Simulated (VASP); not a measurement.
Given:

```
CELL_PARAMETERS angstrom
      0.00000     2.88674     2.88674
      2.88674     0.00000     2.88674
      2.88674     2.88674     0.00000
ATOMIC_POSITIONS crystal
  Ag 0.00000 0.00000 0.00000
  Br 0.50000 0.50000 0.50000
```

These are r2SCAN meta-GGA, VASP's PBE PAW potentials (set 64) (plane waves; VASP 6.6.1) values and carry that method's errors. Numerical set-up: 400 eV cut-off, 9×9×9 Γ-centred mesh, tetrahedra with Blöchl corrections, potentials Ag Br.

### Question
Tabulate the total density of states (states/eV per cell) against energy (eV; zero at the valence-band maximum or, without a gap, the Fermi level).

### Answer

```json
[
 {"E (eV)": "-9.88", "DOS (states/eV)": "0.00"},
 {"E (eV)": "-9.64", "DOS (states/eV)": "0.00"},
 {"E (eV)": "-9.52", "DOS (states/eV)": "0.00"},
 {"E (eV)": "-9.28", "DOS (states/eV)": "0.00"},
 {"E (eV)": "-9.16", "DOS (states/eV)": "0.00"},
 {"E (eV)": "-8.92", "DOS (states/eV)": "0.00"},
 {"E (eV)": "-8.80", "DOS (states/eV)": "0.00"},
 {"E (eV)": "-8.56", "DOS (states/eV)": "0.00"},
 {"E (eV)": "-8.44", "DOS (states/eV)": "0.00"},
 {"E (eV)": "-8.20", "DOS (states/eV)": "0.00"},
 {"E (eV)": "-8.08", "DOS (states/eV)": "0.00"},
 {"E (eV)": "-7.84", "DOS (states/eV)": "0.00"},
 {"E (eV)": "-7.72", "DOS (states/eV)": "0.00"},
 {"E (eV)": "-7.48", "DOS (states/eV)": "0.00"},
 {"E (eV)": "-7.36", "DOS (states/eV)": "0.00"},
 {"E (eV)": "-7.12", "DOS (states/eV)": "0.00"},
 {"E (eV)": "-6.88", "DOS (states/eV)": "0.00"},
 {"E (eV)": "-6.76", "DOS (states/eV)": "0.00"},
 {"E (eV)": "-6.52", "DOS (states/eV)": "0.00"},
 {"E (eV)": "-6.40", "DOS (states/eV)": "0.00"},
 {"E (eV)": "-6.16", "DOS (states/eV)": "0.00"},
 {"E (eV)": "-6.04", "DOS (states/eV)": "0.00"},
 {"E (eV)": "-5.80", "DOS (states/eV)": "0.00"},
 {"E (eV)": "-5.68", "DOS (states/eV)": "0.00"},
 {"E (eV)": "-5.44", "DOS (states/eV)": "0.00"},
 {"E (eV)": "-5.32", "DOS (states/eV)": "0.00"},
 {"E (eV)": "-5.08", "DOS (states/eV)": "0.34"},
 {"E (eV)": "-4.96", "DOS (states/eV)": "0.73"},
 {"E (eV)": "-4.72", "DOS (states/eV)": "2.37"},
 {"E (eV)": "-4.60", "DOS (states/eV)": "3.14"},
 {"E (eV)": "-4.36", "DOS (states/eV)": "2.12"},
 {"E (eV)": "-4.24", "DOS (states/eV)": "1.83"},
 {"E (eV)": "-4.00", "DOS (states/eV)": "8.46"},
 {"E (eV)": "-3.76", "DOS (states/eV)": "4.38"},
 {"E (eV)": "-3.64", "DOS (states/eV)": "3.39"},
 {"E (eV)": "-3.40", "DOS (states/eV)": "2.43"},
 {"E (eV)": "-3.28", "DOS (states/eV)": "2.03"},
 {"E (eV)": "-3.04", "DOS (states/eV)": "0.73"},
 {"E (eV)": "-2.92", "DOS (states/eV)": "0.34"},
 {"E (eV)": "-2.68", "DOS (states/eV)": "3.70"},
 {"E (eV)": "-2.56", "DOS (states/eV)": "9.09"},
 {"E (eV)": "-2.32", "DOS (states/eV)": "3.90"},
 {"E (eV)": "-2.20", "DOS (states/eV)": "5.36"},
 {"E (eV)": "-1.96", "DOS (states/eV)": "3.24"},
 {"E (eV)": "-1.84", "DOS (states/eV)": "2.38"},
 {"E (eV)": "-1.60", "DOS (states/eV)": "2.55"},
 {"E (eV)": "-1.48", "DOS (states/eV)": "2.14"},
 {"E (eV)": "-1.24", "DOS (states/eV)": "2.11"},
 {"E (eV)": "-1.00", "DOS (states/eV)": "1.96"},
 {"E (eV)": "-0.88", "DOS (states/eV)": "1.88"},
 {"E (eV)": "-0.64", "DOS (states/eV)": "1.76"},
 {"E (eV)": "-0.52", "DOS (states/eV)": "1.74"},
 {"E (eV)": "-0.28", "DOS (states/eV)": "1.79"},
 {"E (eV)": "-0.16", "DOS (states/eV)": "1.24"},
 {"E (eV)": "0.08", "DOS (states/eV)": "0.00"},
 {"E (eV)": "0.20", "DOS (states/eV)": "0.00"},
 {"E (eV)": "0.44", "DOS (states/eV)": "0.00"},
 {"E (eV)": "0.56", "DOS (states/eV)": "0.00"},
 {"E (eV)": "0.80", "DOS (states/eV)": "0.00"},
 {"E (eV)": "0.92", "DOS (states/eV)": "0.00"},
 {"E (eV)": "1.16", "DOS (states/eV)": "0.00"},
 {"E (eV)": "1.28", "DOS (states/eV)": "0.00"},
 {"E (eV)": "1.52", "DOS (states/eV)": "0.01"},
 {"E (eV)": "1.64", "DOS (states/eV)": "0.01"},
 {"E (eV)": "1.88", "DOS (states/eV)": "0.03"},
 {"E (eV)": "2.12", "DOS (states/eV)": "0.05"},
 {"E (eV)": "2.24", "DOS (states/eV)": "0.05"},
 {"E (eV)": "2.48", "DOS (states/eV)": "0.16"},
 {"E (eV)": "2.60", "DOS (states/eV)": "0.20"},
 {"E (eV)": "2.84", "DOS (states/eV)": "0.30"},
 {"E (eV)": "2.96", "DOS (states/eV)": "0.34"},
 {"E (eV)": "3.20", "DOS (states/eV)": "0.43"},
 {"E (eV)": "3.32", "DOS (states/eV)": "0.49"},
 {"E (eV)": "3.56", "DOS (states/eV)": "0.64"},
 {"E (eV)": "3.68", "DOS (states/eV)": "0.73"},
 {"E (eV)": "3.92", "DOS (states/eV)": "0.91"},
 {"E (eV)": "4.04", "DOS (states/eV)": "0.95"},
 {"E (eV)": "4.28", "DOS (states/eV)": "1.17"},
 {"E (eV)": "4.40", "DOS (states/eV)": "1.18"},
 {"E (eV)": "4.64", "DOS (states/eV)": "1.17"}
]
```
Within 2 eV below the valence-band maximum the largest weight inside VASP's projection spheres is Ag d, then Br p.

The structure was generated: AgBr was put into the rock salt type (Fm-3m), which need not be its known phase. It was relaxed first.
